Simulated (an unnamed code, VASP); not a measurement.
# Cross-check of TaO2 (1T-TaO2, 1 layer) between VASP and the unnamed code

Wanted: the spread between two codes on one cell, functional and k mesh. Of the first pair: The structure shown is the start of the unnamed-code relaxation below; VASP solves that cell, so the two are compared at the walk's first step.

Calculated with the unnamed code; plane waves, with VASP 6.6.1 beside it; PBE.

## Step 1: Starting point

The cell holds 3 atoms: 2 O and 1 Ta. Cell: a = 3.184 Å, b = 3.184 Å, c = 19.453 Å, α = 90.0°, β = 90.0°, γ = 120.0°. Vacuum lies along c.

As a file:

```cif
data_structure
_symmetry_space_group_name_H-M 'P 1'
_symmetry_Int_Tables_number 1
_cell_length_a 3.1845
_cell_length_b 3.1845
_cell_length_c 19.4526
_cell_angle_alpha 90.000
_cell_angle_beta 90.000
_cell_angle_gamma 120.000
_cell_volume 170.84
loop_
_atom_site_label
_atom_site_type_symbol
_atom_site_fract_x
_atom_site_fract_y
_atom_site_fract_z
_atom_site_occupancy
O1 O 0.66667 0.33333 0.43696 1
O2 O 0.33333 0.66667 0.56304 1
Ta3 Ta 0.00000 0.00000 0.50000 1
```

## Step 2: unnamed code: relaxation, PBE

The unnamed code runs on its default PAW (the set named soft_2) files.

The two programs are compared at the cell with which this relaxation starts, whose forces are those of its first step.

File input.yaml:

```yaml
crystal:
  lattice:
    - [3.18449, 0.0, 0.0]
    - [-1.592245, 2.7578492381, 0.0]
    - [0.0, 0.0, 19.4525696565]
  atoms:
    - { symbol: O, position: [0.6666666667, 0.3333333333, 0.4369602654] }
    - { symbol: Ta, position: [0.0, 0.0, 0.5] }
    - { symbol: O, position: [0.3333333333, 0.6666666667, 0.5630397346] }
kpoints:
  mp_grid: { grid: [12, 12, 1] }
hamiltonian:
  xc: pbe
scf:
  occupations: { method: fermi_dirac, width: 0.05 }
  convergence: { dr2_threshold: 1.0e-08 }
efield:
  axis: 3
  dipole_correction: true
  ramp_position: 0.97
  ramp_width: 0.04
relax:
  f_tol: 0.01
  cell: { fix: [c, alpha, beta] }
output:
  write_potential: true
  write_density: true
  volumetric_format: npy
```

Started as:

```
$ dft run input.yaml --threads 4 --pin off --max-ram 8192MiB --backend cpu --events-out ev --progress --plain --runs-dir out
```

Numbers of over 12 decimals in the logs are rounded to 6 here.

What it wrote:

```text
Warning: relax.cell: scf.convergence.dr2_threshold = 1e-8 eV is looser than the 3e-10 eV advised for a relaxation that steers and ends on the stress (1e-10 eV for each atom of the cell: 3). What an SCF threshold leaves in a stress goes as its square root, and in the free energy as the threshold itself, and one threshold admits the most on a small cell: [figures from the program's tests cut] Set scf.convergence.dr2_threshold to 3e-10 eV or tighter. The threshold is an SCF's pass mark: one that does not reach it within its budget of iterations ends unconverged, or closes short of it on a stop that the run arms, and scf.convergence.dr2_threshold's page says what that costs each kind of run
Engine: dft, aarch64-unknown-linux-gnu
Pseudopotentials: kind: paw
Pseudopotential: O, paw, valence charge 6, recommended cutoff 420 eV (normal), O.paw
Pseudopotential: Ta, paw, valence charge 13, recommended cutoff 420 eV (normal), Ta.paw
Functional definition: PBE
  parameter kappa = 0.804
  parameter beta = 0.066725
  exchange = pbe_x(kappa = kappa, mu = beta*pi^2/3)
  correlation = pbe_c(beta = beta)
Crystal: 3 atoms, lattice volume = 170.839 Å³
Basis set: ecut = 420 eV, 3377 PW (Γ), exchange–correlation on 48×48×270 points (8 copies of the dense FFT grid, shifted against one another)
Bands: 17, of which v1, the nominal top of the filled ones, is band 13 counted from 1 (12 counted from 0)
Symmetry: 6 space group operations
k-points: 19 of 144 (time reversal used)
Non-local potential: O, projectors of the file, l = 0: 2, l = 1: 2, l = 2: 1
Non-local potential: Ta, projectors of the file, l = 0: 3, l = 1: 2, l = 2: 2, l = 3: 1
PAW form: soft (Blöchl's): semilocal exchange-correlation on the pseudo side does not see the compensation charge
PAW one-centre angular grid: O, 110 points (default); XC on 64 Gauss nodes
PAW one-centre angular grid: Ta, 590 points (default); XC on 64 Gauss nodes
Initial density: superposition of atomic densities (neutral atoms: chi_scale 0, normalization atom), corrected by the library's trained network
Initial wavefunctions: pseudopotential atomic-orbital guess
Functional: x = pbe(κ = 0.804, μ = 0.219515), c = pbe(β = 0.066725)
SCF iter   1: F=—  HF=-11068.397278 eV  |F-HF|=—  |Δ(HF+E_count)|=         —  Δρ=2.69e-3  dr2=1.15e-2  ethr=1.77e-3  p=0.000 e·Å  D=1.17e-6 V/Å  ΔV_dip=-0.00 eV  dr2_dipole=4.63e-9  V_vac-E_F(+/−)=5.91/5.91 eV  ⟨swp⟩=7.6  Hψ=1913  notcnv=0
efield: sawtooth ramp at fractional position 0.9700 (set: `efield.ramp_position`, or a place that a band, a saddle search or an elastic batch's reference lends), width 0.0400; the density the first Hamiltonian is built on has a dipole p = 0.000 e·Å; the dipole correction subtracts the counter field D = 1.17e-6 V/Å, which shifts the + side's vacuum level by -0.00 eV against the − side's; the planar-averaged density in the ramp window peaks in size at 8.0e-6 e/Å³
preconditioner: auto → LDOS  [metal: Δε(μ)=0.036 eV  Ē_g=10.530 eV  σ=0.050 eV  W_gap=0.18  n_scr=12 (ndim 8)  ℏωp=11.7 eV  f_vac=0.732  D(μ)=2.58/eV (n_scr^D=10)  β→1.0]
SCF iter   2: F=—  HF=-11068.397482 eV  |F-HF|=—  |Δ(HF+E_count)|=   2.03e-4  Δρ=1.17e-3  dr2=1.21e-3  ethr=4.59e-5  p=0.000 e·Å  D=3.63e-6 V/Å  ΔV_dip=-0.00 eV  dr2_dipole=1.14e-13  V_vac-E_F(+/−)=5.84/5.84 eV  ⟨swp⟩=2.8  Hψ=858  notcnv=0
SCF iter   3: F=—  HF=-11068.397305 eV  |F-HF|=—  |Δ(HF+E_count)|=   1.77e-4  Δρ=3.86e-4  dr2=2.31e-4  ethr=4.84e-6  p=-0.000 e·Å  D=-3.39e-6 V/Å  ΔV_dip=0.00 eV  dr2_dipole=1.05e-10  V_vac-E_F(+/−)=5.81/5.81 eV  ⟨swp⟩=2.0  Hψ=479  notcnv=0
SCF iter   4: F=—  HF=-11068.397313 eV  |F-HF|=—  |Δ(HF+E_count)|=   7.99e-6  Δρ=1.36e-4  dr2=3.50e-5  ethr=9.25e-7  p=-0.000 e·Å  D=-7.03e-6 V/Å  ΔV_dip=0.00 eV  dr2_dipole=6.24e-11  V_vac-E_F(+/−)=5.81/5.81 eV  ⟨swp⟩=2.3  Hψ=440  notcnv=0
SCF iter   5: F=—  HF=-11068.397258 eV  |F-HF|=—  |Δ(HF+E_count)|=   5.43e-5  Δρ=3.98e-5  dr2=3.01e-6  ethr=1.40e-7  p=-0.000 e·Å  D=-6.48e-6 V/Å  ΔV_dip=0.00 eV  dr2_dipole=4.79e-12  V_vac-E_F(+/−)=5.81/5.81 eV  ⟨swp⟩=2.4  Hψ=469  notcnv=0
SCF iter   6: F=—  HF=-11068.397219 eV  |F-HF|=—  |Δ(HF+E_count)|=   3.90e-5  Δρ=5.41e-6  dr2=5.69e-8  ethr=1.20e-8  p=-0.000 e·Å  D=-5.76e-6 V/Å  ΔV_dip=0.00 eV  dr2_dipole=2.78e-13  V_vac-E_F(+/−)=5.81/5.81 eV  ⟨swp⟩=2.2  Hψ=468  notcnv=0
SCF iter   7: F=-11068.397220 eV  HF=-11068.397220 eV  |F-HF|=4.56e-8  |Δ(HF+E_count)|=   1.39e-7  Δρ=1.66e-6  dr2=2.49e-9  ethr=4.00e-11  p=-0.000 e·Å  D=-6.01e-6 V/Å  ΔV_dip=0.00 eV  dr2_dipole=4.57e-14  V_vac-E_F(+/−)=5.81/5.81 eV  ⟨swp⟩=10.8  Hψ=2418  notcnv=0
SCF 1 converged in 7 iterations: F = -11068.397220 eV  dr2 = 2.49e-9
[...]
SCF iter   3: F=—  HF=-11069.091153 eV  |F-HF|=—  |Δ(HF+E_count)|=   4.78e-5  Δρ=2.60e-5  dr2=9.36e-7  ethr=2.13e-8  p=-0.000 e·Å  D=-3.64e-6 V/Å  ΔV_dip=0.00 eV  dr2_dipole=1.83e-12  V_vac-E_F(+/−)=5.03/5.03 eV  ⟨swp⟩=2.2  Hψ=494  notcnv=0
SCF iter   4: F=—  HF=-11069.091153 eV  |F-HF|=—  |Δ(HF+E_count)|=   5.73e-7  Δρ=9.14e-6  dr2=1.28e-7  ethr=3.74e-9  p=-0.000 e·Å  D=-3.40e-6 V/Å  ΔV_dip=0.00 eV  dr2_dipole=2.95e-13  V_vac-E_F(+/−)=5.04/5.04 eV  ⟨swp⟩=2.1  Hψ=465  notcnv=0
SCF iter   5: F=-11069.091154 eV  HF=-11069.091154 eV  |F-HF|=3.16e-8  |Δ(HF+E_count)|=   2.33e-7  Δρ=1.17e-6  dr2=2.01e-9  ethr=4.00e-11  p=-0.000 e·Å  D=-3.17e-6 V/Å  ΔV_dip=0.00 eV  dr2_dipole=3.92e-15  V_vac-E_F(+/−)=5.04/5.04 eV  ⟨swp⟩=9.1  Hψ=2531  notcnv=0
SCF 7 converged in 5 iterations: F = -11069.091154 eV  dr2 = 2.01e-9
relax step   7: F+E_penalty+E_count = -11069.09115368 eV  Δ(F+E_penalty+E_count) = -6.047e-4 eV  max|allowed force component| = 2.658e-3 eV/Å  Δτ_max = 0.0023 Å  P = +0.003 GPa  Ω = 156.313 Å³  energy of the carried Pulay correction = +4.294e-4 eV  fix = [c, alpha, beta]  reactions: c +0.007 GPa  (5 SCF iters, accepted)
iter 1 solved again at ethr=4.15e-7 eV; its pass at ethr=3.10e-3 eV (dr2=1.04e-4 eV) is discarded
SCF iter   1: F=—  HF=-11069.090688 eV  |F-HF|=—  |Δ(HF+E_count)|=         —  Δρ=1.32e-5  dr2=5.23e-8  ethr=4.15e-7  p=-0.000 e·Å  D=-3.17e-6 V/Å  ΔV_dip=0.00 eV  dr2_dipole=1.56e-13  V_vac-E_F(+/−)=5.04/5.04 eV  ⟨swp⟩=4.0  Hψ=3072  notcnv=0
efield: sawtooth ramp at fractional position 0.9700 (set: `efield.ramp_position`, or a place that a band, a saddle search or an elastic batch's reference lends), width 0.0400; the density the first Hamiltonian is built on has a dipole p = -0.000 e·Å; the dipole correction subtracts the counter field D = -3.17e-6 V/Å, which shifts the + side's vacuum level by +0.00 eV against the − side's; the planar-averaged density in the ramp window peaks in size at 3.6e-6 e/Å³
eigensolver tolerance schedule: the retry pair's looser diagonalisation over-reported the residual by 1980.42 of it (diagonalisation noise at 0.36 of the residual, at the tolerance the schedule requests for it); recorded, not acted on — ethr = c·dr2/N_el stays at c = 1.0e-1
preconditioner: auto → LDOS  [metal: Δε(μ)=0.076 eV  Ē_g=12.045 eV  σ=0.050 eV  W_gap=0.36  n_scr=12 (ndim 8)  ℏωp=12.2 eV  f_vac=0.741  D(μ)=2.58/eV (n_scr^D=10)  β→1.0]
SCF iter   2: F=—  HF=-11069.090719 eV  |F-HF|=—  |Δ(HF+E_count)|=   3.13e-5  Δρ=6.32e-6  dr2=3.76e-8  ethr=2.09e-10  p=-0.000 e·Å  D=-3.45e-6 V/Å  ΔV_dip=0.00 eV  dr2_dipole=1.64e-13  V_vac-E_F(+/−)=5.04/5.04 eV  ⟨swp⟩=4.2  Hψ=887  notcnv=0
SCF iter   3: F=-11069.090719 eV  HF=-11069.090719 eV  |F-HF|=3.82e-9  |Δ(HF+E_count)|=   2.42e-8  Δρ=1.11e-6  dr2=1.33e-9  ethr=4.00e-11  p=-0.000 e·Å  D=-3.28e-6 V/Å  ΔV_dip=0.00 eV  dr2_dipole=2.82e-14  V_vac-E_F(+/−)=5.04/5.04 eV  ⟨swp⟩=11.6  Hψ=2747  notcnv=0
SCF 8 converged in 3 iterations: F = -11069.090719 eV  dr2 = 1.33e-9
relax step   8: F+E_penalty+E_count = -11069.09071947 eV  Δ(F+E_penalty+E_count) = +4.342e-4 eV  max|allowed force component| = 2.557e-3 eV/Å  Δτ_max = 0.0000 Å  P = +0.000 GPa  Ω = 156.313 Å³  fix = [c, alpha, beta]  reactions: c +0.005 GPa  stress off target by 2.37e-3 GPa on what of the cell is left free  SCF on the basis re-selected at this cell (its energy is not comparable with the rows above)  (3 SCF iters)
basis re-selected at this cell: Δ(F+E_penalty+E_count) = +4.342e-4 eV, ΔP = -0.003 GPa vs the last step (what re-selecting the basis moved, of the pressure what is left beyond the Pulay correction that the steps carried, after the strain that the cell walked since its last selection, with what the two solves' SCF thresholds leave and, on support functions, any second-order correction that the steps lacked; it is no m [...]
WARN: The output density's exchange-correlation potential varies sharply where the density is thin. Do not read a vacuum level from v_tot or v_xc, or from such a field of the output density. On a cell that repeats whose density bears no net charge and no dipole along the vacuum's axis use v_es (v_loc + v_h of the components); under efield.dipole_correction with no amplitude use v_es + v_field, which holds any externa [...]
SCF converged after 3 iterations
Free energy (F): -11069.090719 eV
Harris-Foulkes:  -11069.090719 eV  (|F-HF|=3.82e-9)
Internal energy: -11069.070311 eV  (E = F + TS)
E sigma→0 (E₀):  -11069.080515 eV
Entropy (-TS):   -0.020408 eV (-6.803 meV/atom)
Fermi energy:    -0.814699 eV
Dipole field:    D = -0.000003 V/Å  (p = -0.000003 e·Å, saw-weighted, corrected)
Work function:   Φ+ = 5.0361 eV   Φ− = 5.0360 eV
Levels:          The Fermi level and band energies are counted from a zero that moves with the ramp; work functions are not
--- Per-component energies (eV) ---
  E_band       = -532.546509
  E_kinetic    = 714.773303
  E_local      = -17286.071148  (includes V_loc(G=0)·N_el)
  E_nonlocal   = 109.720429
  E_hartree    = 8252.135887
  E_xc         = -365.358721
  E_vxc        = -391.398897  (∫ρ·V_xc dr)
  E_paw        = -8712.357110  (= ΣΔE_a)
  E_vpaw       = -183.846864  (= ΣTr[D̂ρ^β])
  E_aug_tail   = 0.005096  (compensation charges beyond the density's cutoff)
  E_efield     = 0.000000  (sawtooth field / dipole correction)
  E_vefield    = 0.000015  (∫n·V_field dr)
  E_ewald      = 6218.081952
  E_smearing   = -0.020408  (= −TS)
  E_closure    = -0.000000  (closes the sum)
  Σ components = -11069.090719   (vs F -11069.090719, Δ=0.00e0)
--- Forces (eV/Å), atoms counted from 1 ---
  atom   1  O      0.00000000    -0.00000000    -0.00255568
  atom   2  Ta     0.00000000     0.00000000    -0.00000135
  atom   3  O      0.00000000     0.00000000     0.00255664
  max |Σ_I F_I| component: 3.81e-7 eV/Å
--- Stress (GPa, compression-positive) ---
       -0.002374      -0.000000       0.000000
        0.000000      -0.002374       0.000000
        0.000000       0.000000       0.005219
  P = ⅓ Tr σ = 0.0002 GPa (0.002 kbar)
--- Band table (eV; the first three rows and the last of 19) ---
  k-point 0: bands = [... 9 lower, -5.3915, -4.9098, -4.9098, -0.6861, -0.6861, 0.8129, 1.9134, 3.7667]
  k-point 1: bands = [... 9 lower, -5.3250, -5.2111, -5.0429, -0.7233, -0.4890, 0.8380, 2.2065, 3.5809]
  k-point 2: bands = [... 9 lower, -6.1502, -5.3300, -4.9655, -0.8629, -0.0007, 0.8950, 2.8217, 3.4697]
  k-point 18: bands = [... 9 lower, -6.2479, -6.2479, -5.6299, 0.0801, 0.6376, 0.6376, 4.8434, 4.8434]
--- Relaxed structure (6 steps of the walk, 6 accepted, 2 SCFs on fresh bases) ---
  F+E_penalty+E_count = -11069.09071947 eV   max|allowed force component| = 2.557e-3 eV/Å   (the final SCF, on the basis selected at the relaxed cell)
  cell:  # Å, volume = 156.3126 Å³
    - [3.046093, 0, 0]
    - [-1.523047, 2.637994, 0]
    - [0, 0, 19.4525696565]
  atoms:
    - { symbol: O, position: [0.666667, 0.333333, 0.442565] }
    - { symbol: Ta, position: [0, 0, 0.500000] }
    - { symbol: O, position: [0.333333, 0.666667, 0.557435] }
```

Wall time 12 s (4 threads of Arm Neoverse V1, shared host); peak memory 0.43 GiB.

Reading the cycles: dr2 is the Hartree energy of the density residual (eV), the measure of convergence; HF is the Harris–Foulkes estimate of the energy, which meets the free energy F at convergence.

(Continued in part 2 of 2.)

[Lines on the potential files, build, host, timing and source positions are cut from VASP's logs without a mark.]

[Logs are printed without paths, hosts, clocks, repeated set-up lines and the standing remarks that a program may print on its own settings, such as how far it seeks lower states.]

[Hosts, paths, dates, database ids (printed as entryN), source tags and the programs' standing remarks are cut or masked in the printed files.]

[VASP runs that did not converge can be left out without a line of their own.]
